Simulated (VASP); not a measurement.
Here is the system:

```
CELL_PARAMETERS angstrom
      2.25139    -3.89953     0.00000
      2.25139     3.89953     0.00000
      0.00000     0.00000     7.10369
ATOMIC_POSITIONS crystal
  Mg 0.00000 0.00000 0.00000
  Mg 0.33333 0.66667 0.63266
  Mg 0.66667 0.33333 0.36734
  Sb 0.33333 0.66667 0.22413
  Sb 0.66667 0.33333 0.77587
```

Calculation: LDA (Ceperley-Alder, Perdew-Zunger), VASP's LDA PAW potentials (set 64) (plane waves; VASP). Numerical set-up: 400 eV cut-off, 13×13×7 Γ-centred mesh, Gaussian smearing of 0.010 eV, potentials Mg Sb.

What does the run give for the energy per atom (σ→0)?

```yaml
energy per atom (σ→0): -3.419 eV/atom
```

The absolute energy has meaning only against runs of the same code, potentials and settings.

The compound is Mg3Sb2 in the a-la2o3 structure. It was relaxed first.
